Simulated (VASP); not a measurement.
A VASP calculation is set up with these files.

File POSCAR:
```
NiTe2
1
    3.8674100000     0.0000000000     0.0000000000
   -1.9337050000     3.3492750000     0.0000000000
    0.0000000000     0.0000000000     5.3618500000
Ni Te
1 2
Direct
  0.0000000000   0.0000000000   0.0000000000
  0.3333330000   0.6666670000   0.2419200000
  0.6666670000   0.3333330000   0.7580800000
```

### INCAR
```
SYSTEM = NiTe2
PREC = Accurate
ENCUT = 400
EDIFF = 1E-6
NELM = 100
ALGO = Normal
LREAL = .FALSE.
LASPH = .TRUE.
ISMEAR = 0
SIGMA = 0.001
GGA = PE
LMAXMIX = 4
LWAVE = .FALSE.
LCHARG = .FALSE.
ISIF = 2
```

KPOINTS:
```
Automatic mesh
0
Gamma
2 2 1
0 0 0
```

POTCAR, in this order: Ni Te (PBE.64 set). Program: vasp_std.

Q: What happens when VASP runs on this input?

A: There is a fault: a metal was run with a tiny SIGMA on a coarse mesh. Convergence was not reached. Against the sound run, the energy per atom (σ→0) drops by 0.023 eV/atom; the pressure rises by 15.90 GPa; the largest force rises by 1.760 eV/Å.

standard output:
```
...
DAV:  61    -0.125239007596E+02   -0.10808E-01   -0.15851E-02    75   0.180E+00    0.165E+00
DAV:  62    -0.125150926255E+02    0.88081E-02   -0.20590E-03    67   0.792E-01    0.142E+00
DAV:  63    -0.125112870767E+02    0.38055E-02   -0.49989E-04    82   0.339E-01    0.132E+00
DAV:  64    -0.125080675396E+02    0.32195E-02   -0.41561E-04    83   0.307E-01    0.122E+00
DAV:  65    -0.125180396698E+02   -0.99721E-02   -0.18929E-03    75   0.705E-01    0.369E+00
DAV:  66    -0.125462042336E+02   -0.28165E-01   -0.54061E-02    67   0.333E+00    0.210E+00
DAV:  67    -0.125224049701E+02    0.23799E-01   -0.95284E-03    67   0.172E+00    0.160E+00
DAV:  68    -0.125058064313E+02    0.16599E-01   -0.86575E-03    75   0.148E+00    0.816E-01
DAV:  69    -0.125267891315E+02   -0.20983E-01   -0.33017E-03    90   0.751E-01    0.379E+00
DAV:  70    -0.125774777776E+02   -0.50689E-01   -0.13073E-01    75   0.514E+00    0.262E+00
DAV:  71    -0.125179210149E+02    0.59557E-01   -0.45026E-02    67   0.376E+00    0.151E+00
DAV:  72    -0.125445085042E+02   -0.26587E-01   -0.26838E-02    82   0.248E+00    0.398E+00
DAV:  73    -0.126324480604E+02   -0.87940E-01   -0.29831E-01    75   0.787E+00    0.333E+00
DAV:  74    -0.125219559089E+02    0.11049E+00   -0.10300E-01    67   0.577E+00    0.162E+00
DAV:  75    -0.125367149729E+02   -0.14759E-01   -0.31963E-02    90   0.261E+00    0.389E+00
DAV:  76    -0.125755985420E+02   -0.38884E-01   -0.14032E-01    75   0.540E+00    0.259E+00
DAV:  77    -0.125144520045E+02    0.61147E-01   -0.48251E-02    67   0.393E+00    0.142E+00
DAV:  78    -0.125140993788E+02    0.35263E-03   -0.81184E-03    90   0.123E+00    0.364E+00
DAV:  79    -0.125423430614E+02   -0.28244E-01   -0.43579E-02    75   0.299E+00    0.202E+00
DAV:  80    -0.125164821763E+02    0.25861E-01   -0.11724E-02    67   0.192E+00    0.145E+00
DAV:  81    -0.125063967303E+02    0.10085E-01   -0.40422E-03    82   0.947E-01    0.116E+00
DAV:  82    -0.125145462866E+02   -0.81496E-02   -0.10693E-03    90   0.419E-01    0.365E+00
DAV:  83    -0.125477200015E+02   -0.33174E-01   -0.53744E-02    75   0.329E+00    0.213E+00
DAV:  84    -0.125124574673E+02    0.35263E-01   -0.22083E-02    67   0.261E+00    0.135E+00
DAV:  85    -0.125127592145E+02   -0.30175E-03   -0.49944E-03    90   0.969E-01    0.363E+00
DAV:  86    -0.125388023286E+02   -0.26043E-01   -0.36686E-02    75   0.274E+00    0.195E+00
DAV:  87    -0.125076418331E+02    0.31160E-01   -0.20131E-02    67   0.250E+00    0.121E+00
DAV:  88    -0.125159421043E+02   -0.83003E-02   -0.26278E-03    90   0.616E-01    0.366E+00
DAV:  89    -0.125441782097E+02   -0.28236E-01   -0.48787E-02    75   0.314E+00    0.206E+00
DAV:  90    -0.125103929384E+02    0.33785E-01   -0.21502E-02    67   0.258E+00    0.129E+00
DAV:  91    -0.125071521061E+02    0.32408E-02   -0.13023E-03    82   0.361E-01    0.120E+00
DAV:  92    -0.125077481284E+02   -0.59602E-03   -0.30706E-04    75   0.264E-01    0.357E+00
DAV:  93    -0.125372476357E+02   -0.29500E-01   -0.30140E-02    75   0.246E+00    0.192E+00
DAV:  94    -0.125085876585E+02    0.28660E-01   -0.17380E-02    67   0.230E+00    0.124E+00
DAV:  95    -0.125087116714E+02   -0.12401E-03   -0.17596E-03    90   0.469E-01    0.358E+00
DAV:  96    -0.125352185002E+02   -0.26507E-01   -0.28092E-02    75   0.238E+00    0.189E+00
DAV:  97    -0.125103232592E+02    0.24895E-01   -0.13059E-02    67   0.200E+00    0.129E+00
DAV:  98    -0.125098591497E+02    0.46411E-03   -0.25059E-03    90   0.664E-01    0.359E+00
DAV:  99    -0.125318474450E+02   -0.21988E-01   -0.24164E-02    75   0.222E+00    0.182E+00
DAV: 100    -0.125071659954E+02    0.24681E-01   -0.14108E-02    67   0.208E+00

 -----------------------------------------------------------------------------
|                                                                             |
|           W    W    AA    RRRRR   N    N  II  N    N   GGGG   !!!           |
|           W    W   A  A   R    R  NN   N  II  NN   N  G    G  !!!           |
|           W    W  A    A  R    R  N N  N  II  N N  N  G       !!!           |
|           W WW W  AAAAAA  RRRRR   N  N N  II  N  N N  G  GGG   !            |
|           WW  WW  A    A  R   R   N   NN  II  N   NN  G    G                |
|           W    W  A    A  R    R  N    N  II  N    N   GGGG   !!!           |
|                                                                             |
|     The electronic self-consistency was not achieved in the given           |
|     number of steps (NELM). The forces and other quantities evaluated       |
|     might not be reliable so examine the results carefully. If you find     |
|     spurious results, we suggest increasing NELM, if you were close to      |
|     convergence or switching to a different ALGO or adjusting the           |
|     density mixing parameters otherwise.                                    |
|                                                                             |
 -----------------------------------------------------------------------------

   1 F= -.12507166E+02 E0= -.12507166E+02  d E =-.448303E-09
```

File OUTCAR:
```
------------------------ aborting loop EDIFF was not reached (unconverged)  ----------------------------
  FORCE on cell =-STRESS in cart. coord.  units (eV):
  Direction    XX          YY          ZZ          XY          YZ          ZX
  --------------------------------------------------------------------------------------
  Total        5.1257262      5.1257253     11.7291727      0.0000000      0.0000000      0.0000000
  in kB      118.2443245    118.2443029    270.5778737      0.0000000      0.0000000      0.0000000
  external PRESSURE =     169.0221670 kB  Pullay stress =       0.0000000 kB
  volume of cell :       69.45
      direct lattice vectors                 reciprocal lattice vectors
     3.867410000  0.000000000  0.000000000     0.258570982  0.149286040  0.000000000
    -1.933705000  3.349275000  0.000000000     0.000000000  0.298572079  0.000000000
     0.000000000  0.000000000  5.361850000     0.000000000  0.000000000  0.186502793
 POSITION                                       TOTAL-FORCE (eV/Angst)
 -----------------------------------------------------------------------------------
      0.00000      0.00000      0.00000         0.000000      0.000000      0.000000
     -0.00000      2.23285      1.29714         0.000000      0.000000      1.929992
      1.93371      1.11642      4.06471        -0.000000     -0.000000     -1.929992
 -----------------------------------------------------------------------------------
    total drift:                               -0.000000     -0.000000      0.000000
  FREE ENERGIE OF THE ION-ELECTRON SYSTEM (eV)
  ---------------------------------------------------
  free  energy   TOTEN  =       -12.5071659954 eV

  energy  without entropy=      -12.5071659950  energy(sigma->0) =      -12.50716600
```
(Selected blocks of OUTCAR.)

To mend it, set ISMEAR = 1, set SIGMA = 0.1, correct KPOINTS.
File KPOINTS:
```
Automatic mesh
0
Gamma
7 7 5
0 0 0
```
The mended run (PBE GGA, plane waves, VASP's PBE PAW potentials (set 64)) converges, and its OSZICAR ends with
```
   1 F= -.12436816E+02 E0= -.12437157E+02  d E =0.102249E-02
```

The structure comes from a computed database's NiTe2 entry (P-3m1); how it stands against other phases isn't given here. The cell was not relaxed at this level. The run is not spin-polarised, so no magnetic state was tried.
